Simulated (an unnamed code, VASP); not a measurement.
**Cross-check of Al (Al wire along [110], 37 atoms a period) between VASP and the unnamed code**

Aim: how closely do two programs agree when they are given the same cell, functional and k mesh? Of the first pair: The structure shown is the start of the unnamed-code relaxation below; VASP solves that cell, so the two are compared at the walk's first step.

Program: the unnamed code. Level of theory: plane waves, with VASP 6.6.1 beside it; PBE. Results are calculated unless marked as measured.

### 1. The starting structure

The cell holds 37 atoms: 37 Al. Its edges and angles: a = 22.960 Å, b = 21.084 Å, c = 2.857 Å, α = 90.0°, β = 90.0°, γ = 90.0°. Vacuum lies along a and b. The structure's axis is c.

### 2. The unnamed code: relaxation, PBE

The unnamed code runs on its PAW soft_1 files.

The two programs are compared at the cell with which this relaxation starts, whose forces are those of its first step.

input.yaml

```yaml
crystal:
  lattice:
    - [22.96, 0.0, 0.0]
    - [0.0, 21.084, 0.0]
    - [0.0, 0.0, 2.856711396]
  atoms:
    - { symbol: Al, position: [0.148083624, 0.499989494, 0.0] }
    - { symbol: Al, position: [0.324041812, 0.364497586, 0.0] }
    - { symbol: Al, position: [0.324041812, 0.229005677, 0.0] }
    - { symbol: Al, position: [0.324041812, 0.499989494, 0.0] }
    - { symbol: Al, position: [0.5, 0.364497586, 0.0] }
    - { symbol: Al, position: [0.5, 0.229005677, 0.0] }
    - { symbol: Al, position: [0.5, 0.499989494, 0.0] }
    - { symbol: Al, position: [0.675958188, 0.364497586, 0.0] }
    - { symbol: Al, position: [0.675958188, 0.229005677, 0.0] }
    - { symbol: Al, position: [0.675958188, 0.499989494, 0.0] }
    - { symbol: Al, position: [0.851916376, 0.499989494, 0.0] }
    - { symbol: Al, position: [0.236062718, 0.296751631, 0.5] }
    - { symbol: Al, position: [0.236062718, 0.43224354, 0.5] }
    - { symbol: Al, position: [0.236062718, 0.567735448, 0.5] }
    - { symbol: Al, position: [0.236062718, 0.703227356, 0.5] }
    - { symbol: Al, position: [0.412020906, 0.161259723, 0.5] }
    - { symbol: Al, position: [0.412020906, 0.296751631, 0.5] }
    - { symbol: Al, position: [0.412020906, 0.43224354, 0.5] }
    - { symbol: Al, position: [0.412020906, 0.567735448, 0.5] }
    - { symbol: Al, position: [0.412020906, 0.703227356, 0.5] }
    - { symbol: Al, position: [0.412020906, 0.838719265, 0.5] }
    - { symbol: Al, position: [0.587979094, 0.161259723, 0.5] }
    - { symbol: Al, position: [0.587979094, 0.296751631, 0.5] }
    - { symbol: Al, position: [0.587979094, 0.43224354, 0.5] }
    - { symbol: Al, position: [0.587979094, 0.567735448, 0.5] }
    - { symbol: Al, position: [0.587979094, 0.703227356, 0.5] }
    - { symbol: Al, position: [0.587979094, 0.838719265, 0.5] }
    - { symbol: Al, position: [0.763937282, 0.296751631, 0.5] }
    - { symbol: Al, position: [0.763937282, 0.43224354, 0.5] }
    - { symbol: Al, position: [0.763937282, 0.567735448, 0.5] }
    - { symbol: Al, position: [0.763937282, 0.703227356, 0.5] }
    - { symbol: Al, position: [0.324041812, 0.635481402, 0.0] }
    - { symbol: Al, position: [0.324041812, 0.770973311, 0.0] }
    - { symbol: Al, position: [0.5, 0.635481402, 0.0] }
    - { symbol: Al, position: [0.5, 0.770973311, 0.0] }
    - { symbol: Al, position: [0.675958188, 0.635481402, 0.0] }
    - { symbol: Al, position: [0.675958188, 0.770973311, 0.0] }
kpoints:
  mp_grid: { grid: [1, 1, 29] }
scf:
  occupations: { method: fermi_dirac, width: 0.05 }
hamiltonian:
  xc: pbe
  pseudopotentials: { kind: paw, paw: { folder: soft_1 } }
relax:
  cell: { fix: [a, b, alpha, beta, gamma] }
  max_steps: 45
  f_tol: 0.03
```

Launch:

```console
> dft run input.yaml --threads 16 --pin off --max-ram 61440MiB --backend cuda --events-out ev --progress --plain --runs-dir out --max-vram 78GiB
```

Numbers of over 12 decimals in the logs are rounded to 6 here.

The program printed:

```text
Engine: dft, aarch64-unknown-linux-gnu
Pseudopotentials: kind: paw
Pseudopotential: Al, paw, valence charge 3, recommended cutoff 420 eV (normal), soft_1/Al.paw
Functional definition: PBE
  parameter kappa = 0.804
  parameter beta = 0.066725
  exchange = pbe_x(kappa = kappa, mu = beta*pi^2/3)
  correlation = pbe_c(beta = beta)
[...]
Crystal: 37 atoms, lattice volume = 1382.902 Å³
Basis set: ecut = 420 eV, 27039 PW (Γ), exchange–correlation on 320×288×40 points (8 copies of the dense FFT grid, shifted against one another)
Bands: 93, of which v1, the nominal top of the filled ones, is band 56 counted from 1 (55 counted from 0)
Symmetry: 8 space group operations
Space group: Pmmm (ITA 47), of the structure as read, at distance tolerance 1.1e-4 Å
k-points: 15 of 29
Non-local potential: Al, projectors of the file, l = 0: 2, l = 1: 2, l = 2: 1
PAW form: soft (Blöchl's): semilocal exchange-correlation on the pseudo side does not see the compensation charge
PAW one-centre angular grid: Al, 110 points (default); XC on 64 Gauss nodes
Initial density: superposition of atomic densities (neutral atoms: chi_scale 0, normalization atom)
Initial wavefunctions: pseudopotential atomic-orbital guess
[...]
Functional: x = pbe(κ = 0.804, μ = 0.219515), c = pbe(β = 0.066725)
SCF iter   1: F=—  HF=-19885.320928 eV  |F-HF|=—  |Δ(HF+E_count)|=         —  Δρ=2.00e-2  dr2=8.16e1  ethr=3.10e-3  ⟨swp⟩=8.2  Hψ=7841  notcnv=0  defer=156
preconditioner: auto → LDOS  [metal: Δε(μ)=0.010 eV  Ē_g=6.457 eV  σ=0.050 eV  W_gap=0.05  n_scr=120 (ndim 8)  ℏωp=10.5 eV  f_vac=0.368  D(μ)=14.25/eV (n_scr^D=68)  β→1.0]
SCF iter   2: F=—  HF=-19879.955498 eV  |F-HF|=—  |Δ(HF+E_count)|=    5.37e0  Δρ=1.21e-2  dr2=2.13e1  ethr=3.10e-3  ⟨swp⟩=4.9  Hψ=3424  notcnv=0  defer=273
[...]
SCF iter   9: F=-19878.363690 eV  HF=-19878.363690 eV  |F-HF|=1.17e-8  |Δ(HF+E_count)|=   7.97e-8  Δρ=7.75e-7  dr2=3.09e-8  ethr=9.01e-11  ⟨swp⟩=5.1  Hψ=4615  notcnv=0
SCF 1 converged in 9 iterations: F = -19878.363690 eV  dr2 = 3.09e-8
  greatest PAW one-centre occupation: 0.497 electrons in one spin orbital (limit 2), on the Al atom at site 10 (counted from 0), in its partial waves of l = 0
relax step   1: F+E_penalty+E_count = -19878.36368979 eV  Δ(F+E_penalty+E_count) = +0.000e0 eV  max|allowed force component| = 2.674e-1 eV/Å  Δτ_max = 0.0000 Å  P = -0.925 GPa  Ω = 1382.902 Å³  fix = [a, b, alpha, beta, gamma]  reactions: a -0.362, b -0.829 GPa  (9 SCF iters, dr2 threshold 1.00e-7 eV, accepted)
[...]
relax step   2: F+E_penalty+E_count = -19878.70554960 eV  Δ(F+E_penalty+E_count) = -3.419e-1 eV  max|allowed force component| = 1.035e-1 eV/Å  Δτ_max = 0.1659 Å  P = +0.310 GPa  Ω = 1345.826 Å³  energy of the carried Pulay correction = +3.707e-3 eV  fix = [a, b, alpha, beta, gamma]  reactions: a +0.180, b +0.381 GPa  (6 SCF iters, dr2 threshold 3.70e-6 eV, accepted)
[...]
relax step   3: F+E_penalty+E_count = -19878.73536612 eV  Δ(F+E_penalty+E_count) = -2.982e-2 eV  max|allowed force component| = 2.103e-2 eV/Å  Δτ_max = 0.0744 Å  P = -0.028 GPa  Ω = 1350.969 Å³  energy of the carried Pulay correction = +3.187e-3 eV  fix = [a, b, alpha, beta, gamma]  reactions: a +0.007, b -0.063 GPa  (6 SCF iters, dr2 threshold 6.69e-7 eV, accepted)
[...]
relax step   4: F+E_penalty+E_count = -19878.73274411 eV  Δ(F+E_penalty+E_count) = +2.622e-3 eV  max|allowed force component| = 2.107e-2 eV/Å  Δτ_max = 0.0000 Å  P = -0.031 GPa  Ω = 1350.969 Å³  fix = [a, b, alpha, beta, gamma]  reactions: a +0.005, b -0.065 GPa  stress off target by 3.31e-2 GPa on what of the cell is left free  SCF on the basis re-selected at this cell (its energy is not comparable with the rows above)  (5 SCF iters)
[...]
SCF converged after 5 iterations
[...]
k-point 2: bands = [... 52 lower, 1.1686, 1.2397, 1.4850, 1.5508, 1.6249, 1.8014, 1.9406, 2.0632, ... 3 higher]
  k-point 14: bands = [... 52 lower, 1.0100, 1.0131, 1.1071, 1.1116, 1.1963, 1.2234, 1.2394, 1.4095, ... 3 higher]
--- Relaxed structure (3 steps of the walk, 3 accepted, 1 SCFs on fresh bases) ---
  F+E_penalty+E_count = -19878.73274411 eV   max|allowed force component| = 2.107e-2 eV/Å   (the final SCF, on the basis selected at the relaxed cell)
  cell:  # Å, volume = 1350.9689 Å³
    - [22.96, 0.0, 0.0]
    - [0.0, 21.084, 0.0]
    - [0.0, 0.0, 2.790747]
  atoms:
    - { symbol: Al, position: [0.151076, 0.499989, 0.0] }
    - { symbol: Al, position: [0.324050, 0.366091, 0.0] }
    - { symbol: Al, position: [0.321105, 0.232934, 0.0] }
    - { symbol: Al, position: [0.320400, 0.499989, 0.0] }
    - { symbol: Al, position: [0.5, 0.362862, 0.0] }
    - { symbol: Al, position: [0.5, 0.225054, 0.0] }
    - { symbol: Al, position: [0.5, 0.499989, 0.0] }
    - { symbol: Al, position: [0.675950, 0.366091, 0.0] }
    - { symbol: Al, position: [0.678895, 0.232934, 0.0] }
    - { symbol: Al, position: [0.679600, 0.499989, 0.0] }
    - { symbol: Al, position: [0.848924, 0.499989, 0.0] }
    - { symbol: Al, position: [0.234364, 0.297653, 0.5] }
    - { symbol: Al, position: [0.232726, 0.428444, 0.5] }
    - { symbol: Al, position: [0.232726, 0.571535, 0.5] }
    - { symbol: Al, position: [0.234364, 0.702326, 0.5] }
    - { symbol: Al, position: [0.408511, 0.166455, 0.5] }
    - { symbol: Al, position: [0.412690, 0.298269, 0.5] }
    - { symbol: Al, position: [0.410856, 0.433159, 0.5] }
    - { symbol: Al, position: [0.410856, 0.566820, 0.5] }
    - { symbol: Al, position: [0.412690, 0.701710, 0.5] }
    - { symbol: Al, position: [0.408511, 0.833524, 0.5] }
    - { symbol: Al, position: [0.591489, 0.166455, 0.5] }
    - { symbol: Al, position: [0.587310, 0.298269, 0.5] }
    - { symbol: Al, position: [0.589144, 0.433159, 0.5] }
[...]
- { symbol: Al, position: [0.767274, 0.571535, 0.5] }
    - { symbol: Al, position: [0.765636, 0.702326, 0.5] }
    - { symbol: Al, position: [0.324050, 0.633888, 0.0] }
    - { symbol: Al, position: [0.321105, 0.767045, 0.0] }
    - { symbol: Al, position: [0.5, 0.637117, 0.0] }
    - { symbol: Al, position: [0.5, 0.774925, 0.0] }
    - { symbol: Al, position: [0.675950, 0.633888, 0.0] }
    - { symbol: Al, position: [0.678895, 0.767045, 0.0] }
```

Run time: 6 s. Hardware: 1 × NVIDIA GB200 (shared by up to 2 runs) with 16 threads of Arm Neoverse V2, shared host; peak memory 1.2 GiB.

Reading the cycles: dr2 is the Hartree energy of the density residual (eV), the measure of convergence; HF is the Harris–Foulkes estimate of the energy, which meets the free energy F at convergence.

### 3. VASP: single point, PBE, start cell, pair 1

The same cell, functional, mesh and smearing now go to VASP, with its own data sets.

Lines of VASP's logs that name or quote its potential files are left out.

INCAR

```
SYSTEM = Al
PREC = Accurate
ENCUT = 400
EDIFF = 1E-06
NELM = 120
ISMEAR = -1
SIGMA = 0.05
LREAL = Auto
ALGO = Normal
GGA = PE
NBANDS = 84
LORBIT = 11
LWAVE = .FALSE.
LCHARG = .FALSE.
ISIF = 2
LASPH = .TRUE.
GGA_COMPAT = .FALSE.
KPAR = 4
```

POSCAR

```
Al
1.0
   22.9600000000      0.0000000000      0.0000000000
    0.0000000000     21.0840000000      0.0000000000
    0.0000000000      0.0000000000      2.8567110000
Al
37
Direct
    0.1480836237      0.4999894707      0.0000000000
    0.3240418118      0.3644975811      0.0000000000
    0.3240418118      0.2290056915      0.0000000000
    0.3240418118      0.4999894707      0.0000000000
    0.5000000000      0.3644975811      0.0000000000
    0.5000000000      0.2290056915      0.0000000000
    0.5000000000      0.4999894707      0.0000000000
    0.6759581882      0.3644975811      0.0000000000
    0.6759581882      0.2290056915      0.0000000000
    0.6759581882      0.4999894707      0.0000000000
    0.8519163763      0.4999894707      0.0000000000
    0.2360627178      0.2967516126      0.5000001750
    0.2360627178      0.4322435496      0.5000001750
    0.2360627178      0.5677354392      0.5000001750
    0.2360627178      0.7032273762      0.5000001750
    0.4120209059      0.1612597230      0.5000001750
    0.4120209059      0.2967516126      0.5000001750
    0.4120209059      0.4322435496      0.5000001750
    0.4120209059      0.5677354392      0.5000001750
    0.4120209059      0.7032273762      0.5000001750
    0.4120209059      0.8387192658      0.5000001750
    0.5879790941      0.1612597230      0.5000001750
    0.5879790941      0.2967516126      0.5000001750
    0.5879790941      0.4322435496      0.5000001750
    0.5879790941      0.5677354392      0.5000001750
    0.5879790941      0.7032273762      0.5000001750
    0.5879790941      0.8387192658      0.5000001750
    0.7639372822      0.2967516126      0.5000001750
    0.7639372822      0.4322435496      0.5000001750
    0.7639372822      0.5677354392      0.5000001750
    0.7639372822      0.7032273762      0.5000001750
    0.3240418118      0.6354814077      0.0000000000
    0.3240418118      0.7709732973      0.0000000000
    0.5000000000      0.6354814077      0.0000000000
    0.5000000000      0.7709732973      0.0000000000
    0.6759581882      0.6354814077      0.0000000000
    0.6759581882      0.7709732973      0.0000000000
```

KPOINTS

```
Automatic mesh
0
Gamma
1 1 29
0 0 0
```

PAW data sets: Al (PBE family, release 64).

Launch:

```console
> mpirun -np 4 vasp_std
```

The program printed:

```text
[banner, memory and clock lines left out]
running    4 mpi-ranks, on    1 nodes
[...]
LDA part: xc-table for (Slater+PW92), standard interpolation
 POSCAR, INCAR and KPOINTS ok, starting setup
[...]
entering main loop
       N       E                     dE             d eps       ncg     rms          rms(c)
DAV:   1     0.279457841558E+03    0.27946E+03   -0.29777E+04  2600   0.780E+02
DAV:   2    -0.110059548426E+03   -0.38952E+03   -0.36341E+03  3156   0.147E+02
DAV:   3    -0.135382270430E+03   -0.25323E+02   -0.24241E+02  3400   0.345E+01
DAV:   4    -0.136440500431E+03   -0.10582E+01   -0.10513E+01  3952   0.788E+00
[...]
DAV:  23    -0.129359773286E+03   -0.30871E-04   -0.29788E-06  2096   0.207E-03    0.637E-04
DAV:  24    -0.129359778714E+03   -0.54288E-05   -0.39240E-07  2064   0.105E-03    0.305E-04
DAV:  25    -0.129359779667E+03   -0.95305E-06   -0.82914E-08  1784   0.644E-04
   1 F= -.12935978E+03 E0= -.12929219E+03  d E =-.135172E+00
```

Parts of OUTCAR (step 3):

```text
  Total       -3.2309089     -7.2788083    -13.7863610      0.0000000      0.0000000      0.0000000
  in kB       -3.7432091     -8.4329527    -15.9723579      0.0000000      0.0000000      0.0000000
  external PRESSURE =      -9.3828399 kB  Pullay stress =       0.0000000 kB

 POSITION                                       TOTAL-FORCE (eV/Angst)
 -----------------------------------------------------------------------------------
      3.40000     10.54178      0.00000         0.267829     -0.000000      0.000000
      7.44000      7.68507      0.00000         0.090071      0.067335      0.000000
      7.44000      4.82836      0.00000        -0.068854      0.110986     -0.000000
      7.44000     10.54178      0.00000         0.053331     -0.000000     -0.000000
     11.48000      7.68507      0.00000         0.000000     -0.177845     -0.000000
     11.48000      4.82836      0.00000         0.000000     -0.229746     -0.000000
     11.48000     10.54178      0.00000         0.000000     -0.000000     -0.000000
     15.52000      7.68507      0.00000        -0.090071      0.067335      0.000000
     15.52000      4.82836      0.00000         0.068854      0.110986     -0.000000
     15.52000     10.54178      0.00000        -0.053331     -0.000000     -0.000000
     19.56000     10.54178      0.00000        -0.267829     -0.000000      0.000000
      5.42000      6.25671      1.42836         0.069290      0.039595      0.000000
      5.42000      9.11342      1.42836        -0.148579     -0.231552     -0.000000
      5.42000     11.97013      1.42836        -0.148579      0.231552     -0.000000
[...]
-----------------------------------------------------------------------------------
    total drift:                                0.000000      0.000049      0.000212

  FREE ENERGIE OF THE ION-ELECTRON SYSTEM (eV)
  ---------------------------------------------------
  free  energy   TOTEN  =      -129.3597796674 eV

  energy  without entropy=     -129.2246078402  energy(sigma->0) =     -129.29219375

[... 3 further parts left out ...]
[key lines of the parts left out:]
E-fermi :   1.3369
```

This run has no spin polarisation. Its electron count is odd, so without a moment it is a metal by construction.

### 4. Comparison

Known differences besides the potentials themselves: the cutoff is 420 eV in the unnamed code and 400 eV in VASP (PREC = Accurate, projectors in real space). Total energies have different zeros and are not compared.

Forces on 10 of the 37 atoms, those with the largest forces and the largest differences (eV/Å; atoms numbered as in POSCAR):

| atom | unnamed code x, y, z | VASP x, y, z |
| --- | --- | --- |
| Al1 | 0.267, 0.000, 0.000 | 0.268, 0.000, 0.000 |
| Al5 | 0.000, -0.177, 0.000 | 0.000, -0.178, 0.000 |
| Al11 | -0.267, 0.000, 0.000 | -0.268, 0.000, 0.000 |
| Al13 | -0.149, -0.231, 0.000 | -0.149, -0.232, 0.000 |
| Al14 | -0.149, 0.231, 0.000 | -0.149, 0.232, 0.000 |
| Al15 | 0.070, -0.039, 0.000 | 0.069, -0.040, 0.000 |
| Al16 | 0.012, 0.252, 0.000 | 0.012, 0.252, 0.000 |
| Al29 | 0.149, -0.231, 0.000 | 0.149, -0.232, 0.000 |
| Al30 | 0.149, 0.231, 0.000 | 0.149, 0.232, 0.000 |
| Al34 | 0.000, 0.177, 0.000 | 0.000, 0.178, 0.000 |

The forces differ by 0.4 meV/Å r.m.s., which is 0.4 % of the r.m.s. force of 0.099 eV/Å (both taken over all components).

### 5. The unnamed code: relaxation, PBE

This run makes the geometry at which the two programs are then compared. The cell compared in this pair holds 1350.97 Å³, against 1382.90 Å³ for the pair before.

The structure compared here is the end of the unnamed-code relaxation.

This is the run of step 2 again, met here at its other cell.

(Continued in part 2 of 2.)

[Lines on the potential files, build, host, timing and source positions are cut from VASP's logs without a mark.]

[Logs are printed without paths, hosts, clocks, repeated set-up lines and the standing remarks that a program may print on its own settings, such as how far it seeks lower states.]

[Hosts, paths, dates, database ids (printed as entryN), source tags and the programs' standing remarks are cut or masked in the printed files.]

[VASP runs that did not converge can be left out without a line of their own.]
